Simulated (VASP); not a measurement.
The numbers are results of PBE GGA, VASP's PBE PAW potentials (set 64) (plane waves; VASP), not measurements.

VASP ran on this input.

POSCAR:
```
Yb
5.599540
  0.0000000000   0.4796256478   0.4891037478
  0.5000000000   0.0000000000   0.4891037478
  0.5000000000   0.4796256478   0.0000000000
Yb
1
direct
  0.0000000000   0.0000000000   0.0000000000
```

KPOINTS:
```
Automatic mesh
0
G
10 10 10
0 0 0
```

**INCAR**
```
# general
SYSTEM   =  Yb
PREC     =  Accurate
ENCUT    =  400   # plane-wave cut-off (eV)
LREAL    =  .False.   # projection in real space or not
LASPH    =  .True.   # aspherical one-centre terms
NELECT   =  8.1

# electronic loop
EDIFF    =  1E-6
NELM     =  100
ALGO     =  Normal
LMAXMIX  =  6   # l cut-off of mixed one-centre charges

# smearing
ISMEAR   =  0
SIGMA    =  0.05   # width (eV)

# functional
GGA      =  PE   # PBE

# ions
ISIF     =  2   # forces and stress, cell fixed

# output
LWAVE    =  .False.
LCHARG   =  .False.
```

POTCAR, in this order: Yb_2 (PBE.64 set). Program: vasp_std.

The run wrote:

### OSZICAR
```
       N       E                     dE             d eps       ncg     rms          rms(c)
DAV:   1     0.213263253552E+01    0.21326E+01   -0.39273E+03  2944   0.715E+02
DAV:   2    -0.128017262332E+01   -0.34128E+01   -0.33728E+01  3384   0.433E+01
DAV:   3    -0.130400536073E+01   -0.23833E-01   -0.23759E-01  3872   0.408E+00
DAV:   4    -0.130407633481E+01   -0.70974E-04   -0.70904E-04  3896   0.163E-01
DAV:   5    -0.130407641769E+01   -0.82885E-07   -0.83023E-07  3760   0.447E-03    0.844E+00
DAV:   6    -0.132056419149E+01   -0.16488E-01   -0.19580E-03  3040   0.320E-01    0.507E+00
DAV:   7    -0.132610336724E+01   -0.55392E-02   -0.33583E-03  3608   0.551E-01    0.694E-02
DAV:   8    -0.132611090034E+01   -0.75331E-05   -0.56606E-05  3120   0.784E-02    0.243E-02
DAV:   9    -0.132611655181E+01   -0.56515E-05   -0.23079E-05  3536   0.464E-02    0.392E-03
DAV:  10    -0.132611537763E+01    0.11742E-05   -0.25911E-06  2976   0.130E-02    0.539E-03
DAV:  11    -0.132611541918E+01   -0.41544E-07   -0.53237E-08  1552   0.224E-03
   1 F= -.13261154E+01 E0= -.13251444E+01  d E =-.194213E-02
```

File OUTCAR:
```
------------------------ aborting loop because EDIFF is reached ----------------------------------------
  FORCE on cell =-STRESS in cart. coord.  units (eV):
  Direction    XX          YY          ZZ          XY          YZ          ZX
  --------------------------------------------------------------------------------------
  Total        0.1801490      0.2467940      0.2306123      0.0000000      0.0000000      0.0000000
  in kB        7.0078038      9.6002994      8.9708307      0.0000000      0.0000000      0.0000000
  external PRESSURE =       8.5263113 kB  Pullay stress =       0.0000000 kB
  volume of cell :       41.19
      direct lattice vectors                 reciprocal lattice vectors
     0.000000000  2.685683000  2.738756000    -0.178586098  0.186172381  0.182564639
     2.799770000  0.000000000  2.738756000     0.178586098 -0.186172381  0.182564639
     2.799770000  2.685683000  0.000000000     0.178586098  0.186172381 -0.182564639
 POSITION                                       TOTAL-FORCE (eV/Angst)
 -----------------------------------------------------------------------------------
      0.00000      0.00000      0.00000         0.000000     -0.000000      0.000000
 -----------------------------------------------------------------------------------
    total drift:                               -0.000000     -0.000000     -0.000000
  FREE ENERGIE OF THE ION-ELECTRON SYSTEM (eV)
  ---------------------------------------------------
  free  energy   TOTEN  =        -1.3261154192 eV

  energy  without entropy=       -1.3241732916  energy(sigma->0) =       -1.32514436
```
(Selected blocks of OUTCAR.)

The 4f electrons are frozen in the core of the potential, so the filled 4f levels of divalent Yb are missing from the bands. The cell is charged, with a uniform compensating background.

The crystal is metallic Yb in an fcc cell strained to face-centred orthorhombic, so the three axes differ in length and the stress is anisotropic. The cell was not relaxed at this level. The run is one of a series of settings (ISMEAR = 0, NELECT = 8.1, SIGMA = 0.05 against the base run), some of them coarse on purpose.
